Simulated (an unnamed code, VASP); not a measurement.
# HC2F (H-CC-H chair under F-CC-F chair, AC) in two plane-wave programs

Aim: how closely do two programs agree when they are given the same cell, functional and k mesh? Of the first pair: The structure shown is the start of the unnamed-code relaxation below; VASP solves that cell, so the two are compared at the walk's first step.

Program: the unnamed code. Level of theory: plane waves, with VASP 6.6.1 beside it; PBE with D3(BJ). Results are calculated unless marked as measured.

## 1. The structure

The cell holds 8 atoms: 2 H, 4 C and 2 F. Cell: a = 2.508 Å, b = 2.508 Å, c = 40.427 Å, α = 90.0°, β = 90.0°, γ = 120.0°. Vacuum lies along c. The height across the vacuum is the one that the program set for its solve, not the one typed.

## 2. The unnamed code: relaxation, PBE with D3(BJ)

The unnamed code runs on its default PAW (the set named soft_2) files.

The two programs are compared at the cell with which this relaxation starts, whose forces are those of its first step.

input.yaml

```yaml
crystal:
  lattice:
    - [2.508, 0.0, 0.0]
    - [-1.254, 2.1719917127, 0.0]
    - [0.0, 0.0, 26.3133333333]
  atoms:
    - { symbol: H, position: [0.6666666667, 0.3333333333, 0.342031923] }
    - { symbol: C, position: [0.6666666667, 0.3333333333, 0.3826957183] }
    - { symbol: C, position: [0.3333333333, 0.6666666667, 0.4019508487] }
    - { symbol: H, position: [0.3333333333, 0.6666666667, 0.442614644] }
    - { symbol: F, position: [0.3333333333, 0.6666666667, 0.5376235115] }
    - { symbol: C, position: [0.3333333333, 0.6666666667, 0.588168229] }
    - { symbol: C, position: [0.0, 0.0, 0.6074233595] }
    - { symbol: F, position: [0.0, 0.0, 0.657968077] }
  periodic: [true, true, false]
kpoints:
  mp_grid: { grid: [18, 18, 1] }
hamiltonian:
  xc: pbe
  dispersion: d3bj
scf:
  occupations: { method: fermi_dirac, width: 0.05 }
  convergence: { dr2_threshold: 1.0e-09 }
relax:
  f_tol: 0.004
  max_steps: 90
  cell: {}
output:
  write_potential: true
  write_density: true
  volumetric_format: npy
```

Started as:

```console
dft run input.yaml --threads 4 --pin off --max-ram 6144MiB --backend cpu --events-out ev --progress --plain --runs-dir out
```

Numbers of over 12 decimals in the logs are rounded to 6 here.

The log of the run:

```text
Warning: crystal.periodic: the lattice vector that does not repeat stood 0.000° off the slab's normal, 26.313 Å along it as the deck builds it. The run solves the slab on a vector along the normal, 40.427 Å long, with every atom where it was (on the deck's vector they left 18.00 Å outside them, and the widest stretch free of ions among them is 2.50 Å). A fractional position that the run reports is one of the run's ce [...]
Warning: relax.cell: scf.convergence.dr2_threshold = 1e-9 eV is looser than the 2.38536688762e-10 eV advised for a relaxation that steers and ends on the stress (1e-10 eV for each atom of the cell: 8, times the square of relax.cell.stress_2d_tol = 0.05 N/m over 18.3 Å (the atoms' height at the walk's start and 5 Å past either face), 2.730e-2 GPa, over a crystal's default 0.05). What an SCF threshold leaves in a stress goes as its square root, and in the free energy as the threshold itself, and one threshold admits the most on a small cell: [figures from the program's tests cut] Set scf.convergence.dr2_threshold to 2.38536688762e-10 eV or tighter. [rest of the remark cut]
crystal.periodic: the lattice vector that does not repeat stood 0.000° off the slab's normal, 26.313 Å along it as the deck builds it. The run solves the slab on a vector along the normal, 40.427 Å long, with every atom where it was (on the deck's vector they left 18.00 Å outside them, and the widest stretch free of ions among them is 2.50 Å). A fractional position that the run reports is one of the run's cell, which [...]
Engine: dft, aarch64-unknown-linux-gnu
Pseudopotentials: kind: paw
Pseudopotential: H, paw, valence charge 1, recommended cutoff 420 eV (normal), H.paw
[...]
SCF iter   1: F=—  HF=-2650.920702 eV  |F-HF|=—  |Δ(HF+E_count)|=         —  Δρ=2.44e-5  dr2=1.55e-7  ethr=4.67e-7  ⟨swp⟩=5.2  Hψ=10587  notcnv=0
eigensolver tolerance schedule: the retry pair's looser diagonalisation over-reported the residual by 961.49 of it (diagonalisation noise at 0.17 of the residual, at the tolerance the schedule requests for it); recorded, not acted on — ethr = c·dr2/N_el stays at c = 1.0e-1
preconditioner: auto → Resta (q_TF=auto, 1.963 Å⁻¹)  ε∞=1.7  [insulator: Δε(μ)=0.343 eV  Ē_g=15.301 eV  σ=0.050 eV  W_gap=0.93  n_scr=24 (ndim 8)  ℏωp=12.9 eV  f_vac=0.729  D(μ)=0.01/eV (n_scr^D=0)  ε∞_Penn≈1.7  vacuum switching on, ρ_ref=1.7e-2 e/Å³]
SCF iter   2: F=—  HF=-2650.920812 eV  |F-HF|=—  |Δ(HF+E_count)|=   1.11e-4  Δρ=1.17e-5  dr2=6.89e-8  ethr=4.85e-10  ⟨swp⟩=4.3  Hψ=2498  notcnv=0
SCF iter   3: F=—  HF=-2650.920856 eV  |F-HF|=—  |Δ(HF+E_count)|=   4.32e-5  Δρ=5.72e-6  dr2=9.21e-9  ethr=2.15e-10  ⟨swp⟩=2.4  Hψ=1283  notcnv=0
SCF iter   4: F=—  HF=-2650.920880 eV  |F-HF|=—  |Δ(HF+E_count)|=   2.42e-5  Δρ=1.07e-6  dr2=1.09e-9  ethr=2.88e-11  ⟨swp⟩=3.9  Hψ=1996  notcnv=0
iter 5 met the thresholds in force, and the SCF goes on: an eigenvalue changes by 9.30 meV, over its tolerance of 1.15 meV (output.eigenvalues, Limitations)
SCF iter   5: F=-2650.920882 eV  HF=-2650.920881 eV  |F-HF|=1.89e-7  |Δ(HF+E_count)|=   1.65e-6  Δρ=2.67e-7  dr2=2.45e-10  ethr=3.13e-12  ⟨swp⟩=18.7  Hψ=8089  notcnv=0
iter 6 met the thresholds in force, and the SCF goes on: an eigenvalue changes by 4.22 meV, over its tolerance of 1.05 meV (output.eigenvalues, Limitations)
SCF iter   6: F=-2650.920882 eV  HF=-2650.920882 eV  |F-HF|=3.14e-8  |Δ(HF+E_count)|=   1.58e-7  Δρ=1.41e-7  dr2=4.27e-11  ethr=1.00e-12  ⟨swp⟩=9.7  Hψ=6086  notcnv=0
Mixer restart at iter 6: flushing history
SCF iter   7: F=-2650.920882 eV  HF=-2650.920882 eV  |F-HF|=4.90e-10  |Δ(HF+E_count)|=   3.16e-8  Δρ=3.46e-7  dr2=4.95e-10  ethr=1.00e-12  ⟨swp⟩=8.9  Hψ=6116  notcnv=0
SCF 10 converged in 7 iterations: F = -2650.920882 eV  dr2 = 4.95e-10
relax step  10: F+E_penalty+E_count = -2650.92088154 eV  Δ(F+E_penalty+E_count) = -1.036e-3 eV  max|allowed force component| = 4.243e-4 eV/Å  Δτ_max = 0.0000 Å  P = +0.017 N/m  Ω = 230.551 Å³  fix = [c, alpha, beta]  reactions: c +0.000 N/m  stress off target by 1.73e-2 N/m on what of the cell is left free  SCF on the basis re-selected at this cell (its energy is not comparable with the rows above)  (7 SCF iters)
basis re-selected at this cell: Δ(F+E_penalty+E_count) = -1.036e-3 eV, ΔP = +0.017 N/m vs the last step (what re-selecting the basis moved, of the pressure what is left beyond the Pulay correction that the steps carried, after the strain that the cell walked since its last selection, with what the two solves' SCF thresholds leave and, on support functions, any second-order correction that the steps lacked; it is no m [...]
WARN: The output density's exchange-correlation potential varies sharply where the density is thin. Do not read a vacuum level from v_tot or v_xc, or from such a field of the output density. On a cell that repeats whose density bears no net charge and no dipole along the vacuum's axis use v_es (v_loc + v_h of the components); under efield.dipole_correction with no amplitude use v_es + v_field, which holds any externa [...]
SCF converged after 7 iterations
an eigenvalue changed by more than its tolerance at an iteration that met the thresholds in force, so the SCF went on 2 times, its first undamped step at iteration 6: the last check found none over its tolerance
Free energy (F): -2650.920882 eV
Harris-Foulkes:  -2650.920882 eV  (|F-HF|=4.90e-10)
Internal energy: -2650.920722 eV  (E = F + TS)
E sigma→0 (E₀):  -2650.920802 eV
Entropy (-TS):   -0.000160 eV (-0.020 meV/atom)
Fermi energy:    -4.650153 eV
--- Per-component energies (eV) ---
  E_band       = -500.001208
  E_kinetic    = 803.404314
  E_local      = -113425.270709  (includes V_loc(G=0)·N_el)
  E_nonlocal   = 256.466374
  E_hartree    = 56245.160211
  E_xc         = -369.350443
  E_vxc        = -465.518722  (∫ρ·V_xc dr)
  E_paw        = -798.448261  (= ΣΔE_a)
  E_vpaw       = -159.406570  (= ΣTr[D̂ρ^β])
  E_aug_tail   = 0.001382  (compensation charges beyond the density's cutoff)
  E_ewald      = 54637.727608
  E_disp       = -0.611198  (pairwise vdW)
  E_smearing   = -0.000160  (= −TS)
  E_closure    = -0.000000  (closes the sum)
  Σ components = -2650.920882   (vs F -2650.920882, Δ=0.00e0)
--- Forces (eV/Å), atoms counted from 1 ---
  atom   1  H      0.00000000    -0.00000000     0.00023999
  atom   2  C     -0.00000000     0.00000000    -0.00008312
  atom   3  C      0.00000000    -0.00000000     0.00016859
  atom   4  H     -0.00000000     0.00000000    -0.00007701
  atom   5  F     -0.00000000    -0.00000000     0.00001496
  atom   6  C      0.00000000     0.00000000    -0.00042628
  atom   7  C      0.00000000    -0.00000000    -0.00005697
  atom   8  F     -0.00000000     0.00000000     0.00020428
  max |Σ_I F_I| component: 1.56e-5 eV/Å
--- 2D stress c σ (N/m, compression-positive) ---
        0.017296       0.000000      -0.000000
       -0.000000       0.017296      -0.000000
       -0.000000      -0.000000       0.000000
  P = ½ c Tr σ = 0.0173 N/m
--- Band table (eV; the first three rows and the last of 37) ---
  k-point 0: bands = ["-33.3924", "-32.8666", "-24.2999", "-21.9944", "-16.8735", "-14.3517", "-13.8004", "-11.8839", "-11.8839", "-10.7242", "-10.7242", "-7.6802", "-7.6802", "-7.4755", "-4.8392", "-4.8392", "-4.4967", "-0.9139", "-0.2340", "-0.1284", "-0.1284", "0.3057", "0.4898", "0.9585"]
  k-point 1: bands = ["-33.3626", "-32.8449", "-24.2511", "-21.9238", "-16.8453", "-14.2927", "-13.8175", "-12.1065", "-11.9553", "-10.7860", "-10.7366", "-7.9037", "-7.7606", "-7.4463", "-5.1913", "-4.9825", "-4.3195", "-0.8286", "-0.1725", "-0.0588", "0.0891", "0.4000", "0.5849", "1.0351"]
  k-point 2: bands = ["-33.2758", "-32.7821", "-24.1050", "-21.7125", "-16.7642", "-14.1334", "-13.8611", "-12.7106", "-12.1553", "-10.9630", "-10.7745", "-8.4544", "-7.9671", "-7.3711", "-6.1115", "-5.3614", "-3.9089", "-0.5801", "-0.0703", "0.2031", "0.6806", "0.6877", "0.8678", "1.2490"]
  k-point 36: bands = ["-32.0775", "-32.0686", "-19.4932", "-19.4894", "-17.2453", "-15.5540", "-15.5467", "-14.8967", "-14.8843", "-12.7951", "-11.8351", "-11.4278", "-11.4183", "-10.7963", "-8.7857", "-8.7773", "1.2101", "1.2476", "3.2994", "3.3073", "5.3031", "5.3147", "5.3398", "5.5510"]
  the weakly bound empty levels are not read free of the cell's end (no_gap_told)
--- Relaxed structure (8 steps of the walk, 8 accepted, 2 SCFs on fresh bases) ---
  F+E_penalty+E_count = -2650.92088154 eV   max|allowed force component| = 4.243e-4 eV/Å   (the final SCF, on the basis selected at the relaxed cell)
  cell:  # Å, volume = 230.5512 Å³
    - [2.566164, 0, 0]
    - [-1.283082, 2.222363, 0]
    - [0, 0, 40.426667]
  atoms:
    - { symbol: H, position: [0.666667, 0.333333, 0.220272] }
    - { symbol: C, position: [0.666667, 0.333333, 0.247696] }
    - { symbol: C, position: [0.333333, 0.666667, 0.258957] }
    - { symbol: H, position: [0.333333, 0.666667, 0.286352] }
    - { symbol: F, position: [0.333333, 0.666667, 0.351096] }
    - { symbol: C, position: [0.333333, 0.666667, 0.385042] }
    - { symbol: C, position: [2.410272719354206e-17, 4.625929269163787e-17, 0.397243] }
    - { symbol: F, position: [2.7196261055260612e-17, 4.6259292691637866e-17, 0.431180] }
```

It took 52 s on 4 threads of Arm Neoverse V2, shared host.

## 3. VASP: single point, PBE with D3(BJ), start cell, pair 1

The same cell, functional, mesh and smearing now go to VASP, with its own data sets.

Lines of VASP's logs that name or quote its potential files are left out.

INCAR

```
SYSTEM = HC2F
PREC = Accurate
ENCUT = 520
EDIFF = 1E-06
NELM = 120
ISMEAR = -1
SIGMA = 0.05
LREAL = .FALSE.
ALGO = Normal
GGA = PE
IVDW = 12
NBANDS = 24
LORBIT = 11
LWAVE = .FALSE.
LCHARG = .FALSE.
ISIF = 2
LDIPOL = .TRUE.
IDIPOL = 3
DIPOL = 0.5 0.5 0.322
LVHAR = .TRUE.
LASPH = .TRUE.
GGA_COMPAT = .FALSE.
EFERMI = MIDGAP
NELMDL = -8
KPAR = 2
```

POSCAR

```
HC2F
1.0
    2.5080000000      0.0000000000      0.0000000000
   -1.2540000000      2.1719920000      0.0000000000
    0.0000000000      0.0000000000     40.4266670000
H C F
2 4 2
Direct
    0.6666665899      0.3333331799      0.2226253280
    0.3333331799      0.6666663597      0.2880936734
    0.6666665899      0.3333331799      0.2490930059
    0.3333331799      0.6666663597      0.2616259955
    0.3333331799      0.6666663597      0.3828331185
    0.0000000000      0.0000000000      0.3953660835
    0.3333331799      0.6666663597      0.3499340423
    0.0000000000      0.0000000000      0.4282651597
```

KPOINTS

```
Automatic mesh
0
Gamma
18 18 1
0 0 0
```

PAW data sets: H, C and F (PBE family, release 64).

Started as:

```console
mpirun -np 2 vasp_std
```

The log of the run:

```text
[banner, memory and clock lines left out]
running    2 mpi-ranks, on    1 nodes
 distrk:  each k-point on    1 cores,    2 groups
 distr:  one band on    1 cores,    1 groups

 POSCAR found type information on POSCAR H C F
 POSCAR found :  3 types and       8 ions
 LDA part: xc-table for (Slater+PW92), standard interpolation
 POSCAR, INCAR and KPOINTS ok, starting setup
 FFT: planning ... GRIDC
 FFT: planning ... GRID_SOFT
 FFT: planning ... GRID
 WAVECAR not read
 entering main loop
       N       E                     dE             d eps       ncg     rms          rms(c)
DAV:   1     0.282626515510E+03    0.28263E+03   -0.13682E+04  1944   0.105E+03
DAV:   2    -0.229660418148E+02   -0.30559E+03   -0.28318E+03  2744   0.263E+02
DAV:   3    -0.531016762515E+02   -0.30136E+02   -0.29935E+02  2336   0.964E+01
DAV:   4    -0.536712582612E+02   -0.56958E+00   -0.56701E+00  2432   0.152E+01
DAV:   5    -0.536834337607E+02   -0.12175E-01   -0.12161E-01  2400   0.207E+00
DAV:   6    -0.536838152407E+02   -0.38148E-03   -0.38139E-03  2568   0.322E-01
DAV:   7    -0.536838236025E+02   -0.83618E-05   -0.83609E-05  2424   0.422E-02
DAV:   8    -0.536838239671E+02   -0.36458E-06   -0.36448E-06  2032   0.757E-03    0.115E+01
DAV:   9    -0.512253480031E+02    0.24585E+01   -0.27251E+00  2296   0.114E+01    0.628E+00
DAV:  10    -0.505449108588E+02    0.68044E+00   -0.14429E+00  2360   0.789E+00    0.211E+00
DAV:  11    -0.505164318200E+02    0.28479E-01   -0.18994E-01  2360   0.289E+00    0.792E-01
DAV:  12    -0.504981582153E+02    0.18274E-01   -0.24469E-02  2320   0.139E+00    0.157E-01
DAV:  13    -0.504951154854E+02    0.30427E-02   -0.38031E-03  2352   0.471E-01    0.100E-01
DAV:  14    -0.504896013323E+02    0.55142E-02   -0.38811E-03  2360   0.645E-01    0.509E-02
[...]
DAV:  20    -0.504903113202E+02   -0.79909E-04   -0.79735E-06  2080   0.250E-02    0.442E-03
DAV:  21    -0.504903396120E+02   -0.28292E-04   -0.73551E-06  1920   0.194E-02    0.212E-03
DAV:  22    -0.504903962779E+02   -0.56666E-04   -0.33273E-06  1920   0.129E-02    0.161E-03
DAV:  23    -0.504904328013E+02   -0.36523E-04   -0.30081E-06  1912   0.125E-02    0.777E-04
DAV:  24    -0.504904444039E+02   -0.11603E-04   -0.45836E-07  1664   0.560E-03    0.438E-04
DAV:  25    -0.504904511607E+02   -0.67568E-05   -0.43181E-07  1656   0.218E-03    0.248E-04
DAV:  26    -0.504904529157E+02   -0.17550E-05   -0.34462E-08  1592   0.142E-03    0.209E-04
DAV:  27    -0.504904537777E+02   -0.86202E-06   -0.10105E-08  1544   0.834E-04
   1 F= -.51138994E+02 E0= -.51138664E+02  d E =-.660634E-03
```

Parts of OUTCAR (step 3):

```text
ion  position               nearest neighbor table
   1  0.667  0.333  0.223-   3 1.07
   2  0.333  0.667  0.288-   4 1.07
   3  0.667  0.333  0.249-   1 1.07   4 1.53   4 1.53   4 1.53
   4  0.333  0.667  0.262-   2 1.07   3 1.53   3 1.53   3 1.53
   5  0.333  0.667  0.383-   7 1.33   6 1.53   6 1.53   6 1.53
   6  0.000  0.000  0.395-   8 1.33   5 1.53   5 1.53   5 1.53
   7  0.333  0.667  0.350-   5 1.33
   8  0.000  0.000  0.428-   6 1.33

  LATTYP: Found a hexagonal cell.
 ALAT       =     2.5080000000
 C/A-ratio  =    16.1190857257

 Subroutine GETGRP returns: Found  6 space group operations
 (whereof  6 operations were pure point group operations)

The static configuration has the point symmetry C_3v.

 Found     37 irreducible k-points:

   k-points           NKPTS =     37   k-points in BZ     NKDIM =     37   number of bands    NBANDS=     24

   dimension x,y,z NGX =    20 NGY =   20 NGZ =  320
   dimension x,y,z NGXF=    40 NGYF=   40 NGZF=  640

   ENCUT  =  520.0 eV  38.22 Ry    6.18 a.u.   4.66  4.66 75.17*2*pi/ulx,y,z

   NELECT =      32.0000    total number of electrons

 k-points in reciprocal lattice and weights: Automatic mesh
   0.00000000  0.00000000  0.00000000       0.003
   0.05555556  0.00000000  0.00000000       0.019
   0.11111111  0.00000000  0.00000000       0.019
   0.16666667 -0.00000000  0.00000000       0.019
   0.22222222 -0.00000000  0.00000000       0.019
   0.27777778 -0.00000000  0.00000000       0.019
   0.33333333 -0.00000000  0.00000000       0.019
   0.38888889 -0.00000000  0.00000000       0.019
   0.44444444 -0.00000000  0.00000000       0.019
[...]
0.33333333  0.27777778  0.00000000       0.037
   0.33333333  0.33333333  0.00000000       0.006

 dipolmoment           0.000000      0.000000      0.001762 electrons x Angstroem

 average (electrostatic) potential at core
       1 -39.3006       2 -39.3102       3 -55.5933       4 -55.5872       5 -61.0580
       6 -61.0564       7 -85.2954       8 -85.2597

 E-fermi :  -1.7867

 k-point     1 :       0.0000    0.0000    0.0000
  band No.  band energies     occupation
    ...
     13      -4.9812      2.00000
     14      -4.9812      2.00000
     15      -1.8690      1.67708
     16      -1.8690      1.67703
     17      -1.7483      0.63400
     18       1.4085      0.00000
     19       2.0759      0.00000
     20       2.2206      0.00000
     21       2.3861      0.00000
     22       2.7309      0.00000
    ...

 k-point     2 :       0.0556    0.0000    0.0000
  band No.  band energies     occupation
    ...
     12      -5.5255      2.00000
     13      -5.2251      2.00000
     14      -5.0722      2.00000
     15      -2.2411      1.99977
     16      -2.0243      1.98289
     17      -1.5552      0.01932
     18       1.4985      0.00000
     19       2.1694      0.00000
     20       2.3186      0.00000
     21       2.4825      0.00000
    ...

 k-point     3 :       0.1111    0.0000    0.0000
  band No.  band energies     occupation
    ...
     12      -5.8305      2.00000
     13      -5.4372      2.00000
     14      -5.3054      2.00000
     15      -3.2165      2.00000
     16      -2.4332      2.00000
     17      -1.1099      0.00000
     18       1.7626      0.00000
     19       2.4313      0.00000
     20       2.6095      0.00000
     21       2.7675      0.00000
    ...

 Edisp (eV)   -0.64854

  Total       4.49988     4.49988     7.96838     0.00000     0.00000     0.00000
  in kB      32.73846    32.73846    57.97313     0.00000     0.00000     0.00000
  external pressure =       41.15 kB  Pullay stress =        0.00 kB

  energy-cutoff  :      520.00
  volume of cell :      220.22
      direct lattice vectors                 reciprocal lattice vectors
     2.508000000  0.000000000  0.000000000     0.398724083  0.230203426  0.000000000
    -1.254000000  2.171992000  0.000000000     0.000000000  0.460406852  0.000000000
     0.000000000  0.000000000 40.426667000     0.000000000  0.000000000  0.024736148

 POSITION                                       TOTAL-FORCE (eV/Angst)
 -----------------------------------------------------------------------------------
      1.25400      0.72400      9.00000         0.000000     -0.000000     -1.156179
      0.00000      1.44799     11.64667         0.000000     -0.000000      1.090119
      1.25400      0.72400     10.07000         0.000000     -0.000000      2.358894
      0.00000      1.44799     10.57667         0.000000     -0.000000     -2.312679
      0.00000      1.44799     15.47667         0.000000     -0.000000      1.631603
      0.00000      0.00000     15.98333        -0.000000     -0.000000     -1.599668
      0.00000      1.44799     14.14667        -0.000000      0.000000     -2.230784
      0.00000      0.00000     17.31333        -0.000000     -0.000000      2.218694
 -----------------------------------------------------------------------------------
    total drift:                               -0.000000      0.001763     -0.000748

  FREE ENERGIE OF THE ION-ELECTRON SYSTEM (eV)
  ---------------------------------------------------
  free  energy   TOTEN  =       -51.1389943664 eV

  energy  without entropy=      -51.1383337325  energy(sigma->0) =      -51.13866405

 vacuum level on the upper side and lower side of the slab         2.286         2.229

 total charge
# of ion       s       p       d       tot
------------------------------------------
    1        0.678   0.049   0.000   0.728
    2        0.679   0.050   0.000   0.728
    3        0.840   1.779   0.000   2.619
    4        0.840   1.779   0.000   2.619
    5        0.840   1.731   0.000   2.571
    6        0.839   1.731   0.000   2.571
    7        1.755   4.408   0.000   6.162
    8        1.754   4.407   0.000   6.161
--------------------------------------------------
tot          8.224  15.934   0.000  24.158

[... 3 further parts left out ...]
```

(Continued in part 2 of 2.)

[Lines on the potential files, build, host, timing and source positions are cut from VASP's logs without a mark.]

[Logs are printed without paths, hosts, clocks, repeated set-up lines and the standing remarks that a program may print on its own settings, such as how far it seeks lower states.]

[Hosts, paths, dates, database ids (printed as entryN), source tags and the programs' standing remarks are cut or masked in the printed files.]

[VASP runs that did not converge can be left out without a line of their own.]
